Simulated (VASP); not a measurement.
Computed with PBE GGA, VASP's PBE PAW potentials (set 64) (plane waves; VASP).

VASP ran on this input.

**INCAR**
```
ALGO=Normal
EDIFF=1E-7
ENCUT=600
GGA=PE
ISIF=2
ISMEAR=0
LASPH=.TRUE.
LCHARG=.FALSE.
LMAXMIX=4
LREAL=.FALSE.
LWAVE=.FALSE.
NELM=100
PREC=Accurate
SIGMA=0.05
SYSTEM=SnO
```

File KPOINTS:
```
Automatic mesh
0
Gamma
6 6 4
0 0 0
```

### POSCAR
```
SnO
1.0
  3.8677917741   0.0000000000   0.0000000000
  0.0000000000   3.8677917741   0.0000000000
  0.0000000000   0.0000000000   5.0526422402
Sn O
2 2
Cartesian
  1.9338958871   3.8677917741   3.8896407292
  3.8677917741   1.7338958871   1.1630015110
  1.9338958871   1.9338958871   5.0526422402
  0.0000000000   0.0000000000   0.0000000000
```

POTCAR, in this order: Sn_d O (PBE.64 set). Program: vasp_std.

Q: What will the output report for the number of irreducible k-points (NKPTS), number of bands (NBANDS), largest plane-wave count, number of space-group operations, FFT grid (NGX, NGY, NGZ)?

A: 
The number of irreducible k-points (NKPTS) comes out as 56, the number of bands (NBANDS) comes out as 24 and the largest plane-wave count comes out as 2548. The number of space-group operations is 2 and the FFT grid (NGX, NGY, NGZ) is 32 × 32 × 40.

The compound is SnO in the litharge structure. This cell was strained or had an atom moved on purpose.
